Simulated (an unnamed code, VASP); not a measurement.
# Cross-check of HfO2 between VASP and the unnamed code

One calculation is typed for both programs; each brings its own data sets. How far apart do they land? The structure shown is the end of the unnamed-code relaxation below.

Calculated with the unnamed code; plane waves, with VASP 6.6.1 beside it; PBE.

**1. Starting point**

The cell holds 3 atoms: 1 Hf and 2 O. Cell: a = 3.118 Å, b = 3.095 Å, c = 28.700 Å, α = 90.0°, β = 90.0°, γ = 120.2°. Vacuum lies along c.

**2. The unnamed code: relaxation, PBE**

The unnamed code runs on its PAW soft_1 files.

This run makes the geometry at which the two programs are then compared.

The input, input.yaml:

```yaml
crystal:
  lattice:
    - [3.1181450886, 0.0, 0.0]
    - [-1.5590725443, 2.6733889308, 0.0]
    - [0.0, 0.0, 28.7]
  atoms:
    - { symbol: Hf, position: [0.3333333333, 0.6666666667, 0.3484320557] }
    - { symbol: O, position: [0.6666666667, 0.3333333333, 0.3890345354] }
    - { symbol: O, position: [0.6666666667, 0.3333333333, 0.3078295761] }
  periodic: [true, true, false]
kpoints:
  mp_grid: { grid: [12, 12, 1] }
hamiltonian:
  xc: pbe
  pseudopotentials: { kind: paw, paw: { folder: soft_1 } }
scf:
  occupations: { method: fixed }
output:
  forces: true
  stress: true
  eigenvalues: true
relax:
  adjacent_minimum: "off"
  f_tol: 0.001
  max_steps: 60
```

The run is started by

```console
dft run input.yaml --threads 4 --pin off --max-ram 16384MiB --backend cpu --events-out ev --progress --plain --runs-dir out
```

Numbers of over 12 decimals in the logs are rounded to 6 here.

The log of the run:

```text
Warning: output.stress: scf.convergence.dr2_threshold = 1e-9 eV (the default of a walk held to its f_tol) is looser than the 3e-10 eV advised for a printed stress (1e-10 eV for each atom of the cell: 3). What an SCF threshold leaves in a stress goes as its square root, and in the free energy as the threshold itself, and one threshold admits the most on a small cell: [figures from the program's tests cut] Every solve  [...]
Engine: dft, aarch64-unknown-linux-gnu
Pseudopotentials: kind: paw
Pseudopotential: Hf, paw, valence charge 26, recommended cutoff 420 eV (normal), soft_1/Hf.paw
Pseudopotential: O, paw, valence charge 6, recommended cutoff 420 eV (normal), soft_1/O.paw
Functional definition: PBE
  parameter kappa = 0.804
  parameter beta = 0.066725
  exchange = pbe_x(kappa = kappa, mu = beta*pi^2/3)
  correlation = pbe_c(beta = beta)
Crystal: 3 atoms, lattice volume = 239.244 Å³
Basis set: ecut = 420 eV, 4631 PW (Γ), exchange–correlation on 48×48×384 points (8 copies of the dense FFT grid, shifted against one another)
Bands: 23, of which v1, the nominal top of the filled ones, is band 19 counted from 1 (18 counted from 0)
Symmetry: 4 space group operations
Space group: Amm2 (ITA 38), of the structure as read, at distance tolerance 6.2e-5 Å
k-points: 43 of 144 (time reversal used)
Non-local potential: Hf, projectors of the file, l = 0: 3, l = 1: 2, l = 2: 2, l = 3: 3
Non-local potential: O, projectors of the file, l = 0: 2, l = 1: 2, l = 2: 1
PAW form: soft (Blöchl's): semilocal exchange-correlation on the pseudo side does not see the compensation charge
PAW one-centre angular grid: Hf, 590 points (default); XC on 64 Gauss nodes
PAW one-centre angular grid: O, 110 points (default); XC on 64 Gauss nodes
Initial density: superposition of atomic densities (neutral atoms: chi_scale 0, normalization atom)
Initial wavefunctions: pseudopotential atomic-orbital guess
Functional: x = pbe(κ = 0.804, μ = 0.219515), c = pbe(β = 0.066725)
SCF iter   1: F=—  HF=-16864.177606 eV  |F-HF|=—  |Δ(HF+E_count)|=         —  Δρ=7.54e-2  dr2=1.55e1  ethr=3.10e-3  ⟨swp⟩=7.1  Hψ=5365  notcnv=0  defer=70
preconditioner: auto → Resta (q_TF=auto, 2.008 Å⁻¹)  ε∞=1.7  [insulator: Δε(μ)=5.422 eV  Ē_g=17.762 eV  n_scr=18 (ndim 8)  ℏωp=14.4 eV  f_vac=0.806  ε∞_Penn≈1.7  vacuum switching on, ρ_ref=2.3e-2 e/Å³]
SCF iter   2: F=—  HF=-16861.490297 eV  |F-HF|=—  |Δ(HF+E_count)|=    2.69e0  Δρ=5.74e-2  dr2=6.10e0  ethr=3.10e-3  ⟨swp⟩=5.3  Hψ=3759  notcnv=0  defer=58
SCF iter   3: F=—  HF=-16860.257264 eV  |F-HF|=—  |Δ(HF+E_count)|=    1.23e0  Δρ=1.23e-2  dr2=3.10e-1  ethr=3.10e-3  ⟨swp⟩=4.2  Hψ=2911  notcnv=0  defer=72
SCF iter   4: F=—  HF=-16860.228887 eV  |F-HF|=—  |Δ(HF+E_count)|=   2.84e-2  Δρ=4.92e-3  dr2=7.45e-2  ethr=8.17e-4  ⟨swp⟩=3.7  Hψ=2677  notcnv=0  defer=85
SCF iter   5: F=—  HF=-16860.205949 eV  |F-HF|=—  |Δ(HF+E_count)|=   2.29e-2  Δρ=1.82e-3  dr2=1.35e-2  ethr=1.96e-4  ⟨swp⟩=3.3  Hψ=2291  notcnv=0  defer=86
SCF iter   6: F=—  HF=-16860.203175 eV  |F-HF|=—  |Δ(HF+E_count)|=   2.77e-3  Δρ=4.15e-4  dr2=4.16e-4  ethr=3.54e-5  ⟨swp⟩=3.3  Hψ=2018  notcnv=0  defer=86
SCF iter   7: F=—  HF=-16860.203125 eV  |F-HF|=—  |Δ(HF+E_count)|=   5.05e-5  Δρ=1.17e-4  dr2=2.60e-5  ethr=1.09e-6  ⟨swp⟩=3.4  Hψ=2513  notcnv=0  defer=86
SCF iter   8: F=—  HF=-16860.203120 eV  |F-HF|=—  |Δ(HF+E_count)|=   5.43e-6  Δρ=4.06e-5  dr2=4.10e-6  ethr=6.84e-8  ⟨swp⟩=3.3  Hψ=2436  notcnv=0  defer=86
iter 9 did not close the SCF: its close was put off until two iterations running show no level that it waits for move by more than its bar (scf_convergence_deferred on its scf_iter line)
SCF iter   9: F=-16860.203119 eV  HF=-16860.203119 eV  |F-HF|=6.46e-8  |Δ(HF+E_count)|=   8.35e-7  Δρ=6.73e-6  dr2=9.33e-8  ethr=2.63e-10  ⟨swp⟩=14.3  Hψ=9246  notcnv=0
iter 10 did not close the SCF: its close was put off until two iterations running show no level that it waits for move by more than its bar (scf_convergence_deferred on its scf_iter line)
SCF iter  10: F=-16860.203119 eV  HF=-16860.203119 eV  |F-HF|=1.08e-9  |Δ(HF+E_count)|=   2.62e-8  Δρ=7.54e-7  dr2=1.42e-9  ethr=2.46e-10  ⟨swp⟩=4.3  Hψ=5009  notcnv=0
SCF iter  11: F=-16860.203119 eV  HF=-16860.203119 eV  |F-HF|=5.46e-11  |Δ(HF+E_count)|=  5.24e-10  Δρ=1.47e-7  dr2=4.60e-11  ethr=3.75e-12  ⟨swp⟩=3.4  Hψ=4022  notcnv=0
SCF 1 converged in 11 iterations: F = -16860.203119 eV  dr2 = 4.60e-11
  greatest PAW one-centre occupation: 0.999 electrons in one spin orbital (limit 2), on the Hf atom at site 0 (counted from 0), in its partial waves of l = 0
relax step   1: F+E_penalty+E_count = -16860.20311865 eV  Δ(F+E_penalty+E_count) = +0.000e0 eV  max|allowed force component| = 6.644e-2 eV/Å  Δτ_max = 0.0000 Å  (11 SCF iters, dr2 threshold 1.00e-7 eV, accepted)
[...]
relax step   2: F+E_penalty+E_count = -16860.20323950 eV  Δ(F+E_penalty+E_count) = -1.208e-4 eV  max|allowed force component| = 4.161e-2 eV/Å  Δτ_max = 0.0039 Å  (5 SCF iters, dr2 threshold 2.76e-7 eV, accepted)
[...]
relax step   3: F+E_penalty+E_count = -16860.20330453 eV  Δ(F+E_penalty+E_count) = -6.504e-5 eV  max|allowed force component| = 1.513e-2 eV/Å  Δτ_max = 0.0015 Å  (4 SCF iters, dr2 threshold 1.08e-7 eV, accepted)
[...]
relax step   4: F+E_penalty+E_count = -16860.20331305 eV  Δ(F+E_penalty+E_count) = -8.520e-6 eV  max|allowed force component| = 1.355e-4 eV/Å  Δτ_max = 0.0007 Å  (3 SCF iters, dr2 threshold 3.03e-8 eV, accepted)
[...]
relax step   5: F+E_penalty+E_count = -16860.20331306 eV  Δ(F+E_penalty+E_count) = -6.814e-9 eV  max|allowed force component| = 6.608e-5 eV/Å  Δτ_max = 0.0000 Å  (4 SCF iters, accepted)
SCF converged after 4 iterations
Free energy (F): -16860.203313 eV
Harris-Foulkes:  -16860.203313 eV  (|F-HF|=8.37e-11)
Internal energy: -16860.203313 eV  (E = F + TS)
E sigma→0 (E₀):  -16860.203313 eV
Fermi energy:    -8.203341 eV
--- Per-component energies (eV) ---
  E_band       = -859.274508
  E_kinetic    = 742.356702
  E_local      = -105088.469500  (includes V_loc(G=0)·N_el)
  E_nonlocal   = 167.294865
  E_hartree    = 51952.637522
  E_xc         = -409.388383
  E_vxc        = -437.024071  (∫ρ·V_xc dr)
  E_paw        = -8024.230079  (= ΣΔE_a)
  E_vpaw       = -148.709995  (= ΣTr[D̂ρ^β])
  E_aug_tail   = 0.001591  (compensation charges beyond the density's cutoff)
  E_ewald      = 43799.593968
  E_smearing   = -0.000000  (= −TS)
  E_closure    = -0.000000  (closes the sum)
  Σ components = -16860.203313   (vs F -16860.203313, Δ=0.00e0)
--- Forces (eV/Å), atoms counted from 1 ---
  atom   1  Hf    -0.00000000     0.00006781    -0.00000000
  atom   2  O     -0.00000000    -0.00003132    -0.00002483
  atom   3  O     -0.00000000    -0.00003132     0.00002483
  max |Σ_I F_I| component: 5.18e-6 eV/Å
--- 2D stress c σ (N/m, compression-positive) ---
        0.805406       0.000000       0.000000
        0.000000       1.699473       0.000000
        0.000000       0.000000       0.000000
  P = ½ c Tr σ = 1.2524 N/m
--- Band table (eV; the first three rows and the last of 43) ---
  k-point 0: bands = [... 15 lower, -11.2187, -9.9065, -9.8758, -8.4121, -4.5460, -2.8064, -2.1307, -1.9819]
  k-point 1: bands = [... 15 lower, -11.1908, -10.0007, -9.9864, -8.3506, -4.4355, -2.9169, -2.0875, -1.6988]
  k-point 2: bands = [... 15 lower, -10.9022, -10.2455, -10.2435, -8.2579, -4.7763, -2.2480, -1.9573, -1.9401]
  k-point 42: bands = [... 15 lower, -11.1781, -10.1900, -9.9047, -8.3279, -6.1330, -2.3617, -0.9972, -0.1497]
--- Relaxed structure (5 steps of the walk, 5 accepted, 0 SCFs on fresh bases) ---
  F+E_penalty+E_count = -16860.20331306 eV   max|allowed force component| = 6.608e-5 eV/Å
  cell:  # Å, volume = 239.2436 Å³
    - [3.1181450886, 0.0, 0.0]
    - [-1.5590725443, 2.6733889308, 0.0]
    - [0.0, 0.0, 28.7]
  atoms:
    - { symbol: Hf, position: [0.333053, 0.666105, 0.348432] }
    - { symbol: O, position: [0.666807, 0.333614, 0.389118] }
    - { symbol: O, position: [0.666807, 0.333614, 0.307746] }
```

The job ended after 26 s (4 threads of Arm Neoverse V2, shared host; peak memory 0.63 GiB).

**3. VASP: single point, PBE, pair 1**

The same cell, functional and mesh now go to VASP, with its own data sets.

Lines of VASP's logs that name or quote its potential files are left out.

The input, INCAR:

```
SYSTEM = HfO2
PREC = Accurate
ENCUT = 520
EDIFF = 1E-06
NELM = 120
ISMEAR = 0
SIGMA = 0.01
LREAL = .FALSE.
ALGO = Normal
GGA = PE
NBANDS = 17
LASPH = .TRUE.
LORBIT = 11
LWAVE = .FALSE.
LCHARG = .FALSE.
ISIF = 2
LDIPOL = .TRUE.
IDIPOL = 3
DIPOL = 0.5 0.5 0.348
LVHAR = .TRUE.
GGA_COMPAT = .FALSE.
EFERMI = MIDGAP
NELMDL = -8
KPAR = 2
```

The input, POSCAR:

```
HfO2
1.0
    3.1181450886      0.0000000000      0.0000000000
   -1.5590725443      2.6733889308      0.0000000000
    0.0000000000      0.0000000000     28.7000000000
Hf O
1 2
Direct
    0.3330526337      0.6661052675      0.3484320557
    0.6668070164      0.3336140329      0.3891180121
    0.6668070164      0.3336140329      0.3077460993
```

The input, KPOINTS:

```
Automatic mesh
0
Gamma
12 12 1
0 0 0
```

PAW data sets: Hf_pv and O (PBE family, release 64).

The run is started by

```console
mpirun -np 2 vasp_std
```

The log of the run:

```text
[banner, memory and clock lines left out]
running    2 mpi-ranks, on    1 nodes
 distrk:  each k-point on    1 cores,    2 groups
 distr:  one band on    1 cores,    1 groups

 POSCAR found type information on POSCAR HfO
 POSCAR found :  2 types and       3 ions
 LDA part: xc-table for (Slater+PW92), standard interpolation
 POSCAR, INCAR and KPOINTS ok, starting setup
 FFT: planning ... GRIDC
 FFT: planning ... GRID_SOFT
 FFT: planning ... GRID
 WAVECAR not read
 entering main loop
       N       E                     dE             d eps       ncg     rms          rms(c)
DAV:   1     0.144030034161E+03    0.14403E+03   -0.10248E+04  1814   0.956E+02
DAV:   2    -0.136279405100E+02   -0.15766E+03   -0.15161E+03  2004   0.218E+02
DAV:   3    -0.333389623290E+02   -0.19711E+02   -0.19644E+02  1844   0.811E+01
DAV:   4    -0.336501037342E+02   -0.31114E+00   -0.31007E+00  2234   0.113E+01
DAV:   5    -0.336533321724E+02   -0.32284E-02   -0.32247E-02  1981   0.111E+00
DAV:   6    -0.336534095675E+02   -0.77395E-04   -0.77372E-04  2163   0.165E-01
DAV:   7    -0.336534124499E+02   -0.28824E-05   -0.28814E-05  2098   0.290E-02
DAV:   8    -0.336534125673E+02   -0.11742E-06   -0.11738E-06  1980   0.592E-03    0.502E+01
DAV:   9    -0.284108432157E+02    0.52426E+01   -0.26045E+01  1621   0.350E+01    0.472E+01
DAV:  10    -0.281888538974E+02    0.22199E+00   -0.17760E+00  1756   0.967E+00    0.317E+01
DAV:  11    -0.281589967117E+02    0.29857E-01   -0.33392E-01  1853   0.501E+00    0.708E+00
DAV:  12    -0.281397459384E+02    0.19251E-01   -0.47058E-02  1681   0.165E+00    0.157E+00
DAV:  13    -0.281397148139E+02    0.31125E-04   -0.35540E-03  2153   0.431E-01    0.540E-01
DAV:  14    -0.281397103421E+02    0.44717E-05   -0.92135E-05  1967   0.722E-02    0.211E-01
[...]
DAV:  18    -0.281399363960E+02   -0.76395E-04   -0.18513E-05  1876   0.164E-02    0.123E-02
DAV:  19    -0.281399729891E+02   -0.36593E-04   -0.33723E-06  1935   0.730E-03    0.217E-03
DAV:  20    -0.281400056090E+02   -0.32620E-04   -0.73409E-07  1680   0.339E-03    0.127E-03
DAV:  21    -0.281400328479E+02   -0.27239E-04   -0.11941E-06  1536   0.320E-03    0.125E-03
DAV:  22    -0.281400412764E+02   -0.84285E-05   -0.27522E-07  1678   0.149E-03    0.746E-04
DAV:  23    -0.281400461258E+02   -0.48494E-05   -0.17516E-07  1650   0.108E-03    0.501E-04
DAV:  24    -0.281400476993E+02   -0.15735E-05   -0.27739E-08  1422   0.508E-04    0.857E-05
DAV:  25    -0.281400486942E+02   -0.99496E-06   -0.16540E-08  1415   0.382E-04
   1 F= -.28140049E+02 E0= -.28140049E+02  d E =0.000000E+00
```

From OUTCAR (step 3):

```text
ion  position               nearest neighbor table
   1  0.333  0.666  0.348-   2 2.13   3 2.13   2 2.14   2 2.14   3 2.14   3 2.14
   2  0.667  0.334  0.389-   1 2.13   1 2.14   1 2.14
   3  0.667  0.334  0.308-   1 2.13   1 2.14   1 2.14

  LATTYP: Found a base centered orthorhombic cell.
 ALAT       =     3.1181450886
 B/A-ratio  =     1.7147302995
 C/A-ratio  =     9.2041900503

 Subroutine GETGRP returns: Found  4 space group operations
 (whereof  2 operations were pure point group operations)

The static configuration has the point symmetry C_1h.
 The point group associated with its full space group is C_2v.

 Found     43 irreducible k-points:

   k-points           NKPTS =     43   k-points in BZ     NKDIM =     43   number of bands    NBANDS=     17

   dimension x,y,z NGX =    24 NGY =   24 NGZ =  216
   dimension x,y,z NGXF=    48 NGYF=   48 NGZF=  432

   ENCUT  =  520.0 eV  38.22 Ry    6.18 a.u.   5.80  5.75 53.36*2*pi/ulx,y,z

   NELECT =      22.0000    total number of electrons

 k-points in reciprocal lattice and weights: Automatic mesh
   0.00000000  0.00000000  0.00000000       0.007
   0.08333333  0.00000000  0.00000000       0.028
   0.16666667  0.00000000  0.00000000       0.028
   0.25000000  0.00000000  0.00000000       0.028
   0.33333333  0.00000000  0.00000000       0.028
   0.41666667 -0.00000000  0.00000000       0.028
   0.50000000  0.00000000  0.00000000       0.014
   0.00000000  0.08333333  0.00000000       0.014
   0.08333333  0.08333333  0.00000000       0.028
[...]
0.16666667  0.41666667  0.00000000       0.014
   0.00000000  0.50000000  0.00000000       0.007

 dipolmoment           0.000000      0.000000      0.000002 electrons x Angstroem

 average (electrostatic) potential at core
       1 -48.0390       2 -80.3000       3 -80.3000

 E-fermi :  -5.5355

 k-point     1 :       0.0000    0.0000    0.0000
  band No.  band energies     occupation
    ...
      7      -9.6552      2.00000
      8      -9.5767      2.00000
      9      -8.3130      2.00000
     10      -8.2816      2.00000
     11      -6.7746      2.00000
     12      -2.9816      0.00000
     13      -1.1687      0.00000
     14      -0.5064      0.00000
     15      -0.3581      0.00000
     16       0.2540      0.00000
    ...

 k-point     2 :       0.0833    0.0000    0.0000
  band No.  band energies     occupation
    ...
      7      -9.8335      2.00000
      8      -9.4930      2.00000
      9      -8.4145      2.00000
     10      -8.3725      2.00000
     11      -6.7130      2.00000
     12      -2.8606      0.00000
     13      -1.3181      0.00000
     14      -0.3700      0.00000
     15      -0.1399      0.00000
     16      -0.0270      0.00000
    ...

 k-point     3 :       0.1667    0.0000    0.0000
  band No.  band energies     occupation
    ...
      7     -10.1647      2.00000
      8      -9.2197      2.00000
      9      -8.6572      2.00000
     10      -8.5989      2.00000
     11      -6.6179      2.00000
     12      -3.1843      0.00000
     13      -0.6614      0.00000
     14      -0.3329      0.00000
     15      -0.2292      0.00000
     16       0.2546      0.00000
    ...

  Total       -0.0977855      0.3688068     -0.4155183      0.0000000      0.0000000      0.0000000
  in kB       -0.6548545      2.4698417     -2.7826615      0.0000000      0.0000000      0.0000000
  external PRESSURE =      -0.3225581 kB  Pullay stress =       0.0000000 kB

  energy-cutoff  :      520.00
  volume of cell :      239.24
      direct lattice vectors                 reciprocal lattice vectors
     3.118145089  0.000000000  0.000000000     0.320703486  0.187028529  0.000000000
    -1.559072544  2.673388931  0.000000000     0.000000000  0.374057059  0.000000000
     0.000000000  0.000000000 28.700000000     0.000000000  0.000000000  0.034843206

 POSITION                                       TOTAL-FORCE (eV/Angst)
 -----------------------------------------------------------------------------------
     -0.00000      1.78076     10.00000         0.000000      0.002743      0.000000
      1.55907      0.89188     11.16769        -0.000000     -0.001371     -0.156020
      1.55907      0.89188      8.83231        -0.000000     -0.001371      0.156020
 -----------------------------------------------------------------------------------
    total drift:                                0.000001     -0.000106      0.000060

  FREE ENERGIE OF THE ION-ELECTRON SYSTEM (eV)
  ---------------------------------------------------
  free  energy   TOTEN  =       -28.1400486942 eV

  energy  without entropy=      -28.1400486942  energy(sigma->0) =      -28.14004869

 vacuum level on the upper side and lower side of the slab         1.676         1.676

 total charge
# of ion       s       p       d       tot
------------------------------------------
    1        0.325   6.611   1.575   8.511
    2        1.570   3.451   0.000   5.022
    3        1.570   3.451   0.000   5.022
--------------------------------------------------
tot          3.466  13.514   1.575  18.555

[... 3 further parts left out ...]
```

Harder data sets than Hf_pv exist (the GW ones), and pressures, volumes and forces can shift noticeably with them.

**4. Differences**

Known differences besides the potentials themselves: fixed occupations in the unnamed code, narrow Gaussian smearing in VASP; the unnamed code cuts the interaction across the vacuum, VASP repeats the sheet with a dipole correction (LDIPOL); the data sets hold 38 valence electrons in the unnamed code (on its PAW soft_1 files) and 22 in VASP; the cutoff is 420 eV in the unnamed code and 520 eV in VASP. Total energies have different zeros and are not compared.

Compared:

```csv
quantity,unnamed code,VASP,difference
gap on the k mesh (eV),2.070,2.034,+0.036
```

Forces (eV/Å; atoms numbered as in POSCAR):

```csv
atom,"unnamed code x, y, z","VASP x, y, z"
Hf1,"0.000, 0.000, 0.000","0.000, 0.003, 0.000"
O2,"0.000, 0.000, 0.000","0.000, -0.001, -0.156"
O3,"0.000, 0.000, 0.000","0.000, -0.001, 0.156"
```

The forces differ by 74 meV/Å r.m.s., where the r.m.s. force is 0.000 eV/Å in the unnamed code and 0.074 eV/Å in VASP: the atoms lie near their places of rest in the unnamed code, so a percentage would say little (all taken over all components). A gap on the mesh is an upper bound, since the band edges may lie between its points; neither run holds spin-orbit coupling, which can move the band edges of a compound of Hf. Where the cell holds vacuum, a pressure given here is an average over it and none of the material.

**5. The unnamed code: relaxation, PBE**

This run makes the geometry at which the two programs are then compared.

The structure compared here is the end of the unnamed-code relaxation.

input.yaml, the sections that differ from step 2:

```yaml
crystal:
  lattice:
    - [3.1805079903, 0.0, 0.0]
    - [-1.5902539951, 2.7003928594, 0.0]
    - [0.0, 0.0, 28.7]
  atoms:
    - { symbol: Hf, position: [0.3331550984, 0.6663101969, 0.3484320557] }
    - { symbol: O, position: [0.6667557841, 0.3335115682, 0.3889542649] }
    - { symbol: O, position: [0.6667557841, 0.3335115682, 0.3079098466] }
  periodic: [true, true, false]
# kpoints, hamiltonian, scf, output, relax: as in step 2
```

The run is started by

```console
dft run input.yaml --threads 4 --pin off --max-ram 16384MiB --backend cpu --events-out ev --progress --plain --runs-dir out
```

The log of the run:

```text
[...]
Crystal: 3 atoms, lattice volume = 246.493 Å³
Basis set: ecut = 420 eV, 4787 PW (Γ), exchange–correlation on 48×48×384 points (8 copies of the dense FFT grid, shifted against one another)
Bands: 23, of which v1, the nominal top of the filled ones, is band 19 counted from 1 (18 counted from 0)
Symmetry: 4 space group operations
[...]
--- Relaxed structure (5 steps of the walk, 5 accepted, 0 SCFs on fresh bases) ---
  F+E_penalty+E_count = -16860.19083893 eV   max|allowed force component| = 4.633e-5 eV/Å
  cell:  # Å, volume = 246.4934 Å³
    - [3.1805079903, -2.944475148867087e-11, 0.0]
    - [-1.590253995125, 2.700393, 0.0]
    - [0.0, 0.0, 28.7]
  atoms:
    - { symbol: Hf, position: [0.333054, 0.666107, 0.348432] }
    - { symbol: O, position: [0.666807, 0.333613, 0.388880] }
    - { symbol: O, position: [0.666807, 0.333613, 0.307984] }
[key lines of the parts left out:]
SCF converged after 5 iterations
Free energy (F): -16860.190839 eV
Fermi energy:    -8.051305 eV
P = ½ c Tr σ = -2.3337 N/m
```

It took 27 s on 4 threads of Arm Neoverse V2, shared host; peak memory 0.64 GiB.

[end of part 1 of 2]

[Lines on the potential files, build, host, timing and source positions are cut from VASP's logs without a mark.]

[Logs are printed without paths, hosts, clocks, repeated set-up lines and the standing remarks that a program may print on its own settings, such as how far it seeks lower states.]

[Hosts, paths, dates, database ids (printed as entryN), source tags and the programs' standing remarks are cut or masked in the printed files.]

[VASP runs that did not converge can be left out without a line of their own.]
